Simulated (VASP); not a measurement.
An input for the unnamed code (written as the equivalent of a VASP run, and not itself run):

Unnamed-code input:
```yaml
crystal:
  lattice:
    - [0.0000000, 3.3617916, 3.3617916]
    - [3.3113647, 0.0000000, 3.3617916]
    - [3.3113647, 3.3617916, 0.0000000]
  atoms:
    - { symbol: Sr, position: [0.0000000, 0.0000000, 0.0000000] }
    - { symbol: Te, position: [0.5000000, 0.5000000, 0.5000000] }
kpoints:
  mp_grid: { grid: [6, 6, 6] }
hamiltonian:
  xc: pbe
  pseudopotentials: { kind: paw }
scf:
  occupations: { method: gaussian, width: 0.05 }
  max_iter: 100
relax:
  max_steps: 30
  f_tol: 0.01
output: { forces: true, stress: true, eigenvalues: true }
```

### Question
Write the VASP files for the same calculation (PBE).

### Answer
This is not unique; one that fits is 
### POSCAR
```
SrTe
1
    0.0000000000     3.3617915910     3.3617915910
    3.3113647171     0.0000000000     3.3617915910
    3.3113647171     3.3617915910     0.0000000000
Sr Te
1 1
Direct
  0.0000000000   0.0000000000   0.0000000000
  0.5000000000   0.5000000000   0.5000000000
```

File KPOINTS:
```
K-points
0
gamma
  6 6 6
0 0 0
```

### INCAR
```
SYSTEM = SrTe
PREC = Accurate
ENCUT = 480
EDIFF = 1E-7
NELM = 100
ALGO = Normal
LREAL = .FALSE.
LASPH = .TRUE.
ISMEAR = 0
SIGMA = 0.05
GGA = PE
LMAXMIX = 4
LWAVE = .FALSE.
LCHARG = .FALSE.
ISIF = 2
IBRION = 2
NSW = 30
EDIFFG = -0.01
```

POTCAR, in this order: Sr_sv Te (PBE.64 set). Program: vasp_std.

Limits of the translation: each code has its own PAW files, so the cut-off isn't converted (ENCUT is set for VASP's; basis.ecutwfc is left out, and the unnamed code then takes the one that its files recommend); the unnamed code stops its SCF on the density residual and VASP on the energy change (EDIFF).

The compound is SrTe in the rock salt structure. This cell was strained or had an atom moved on purpose.
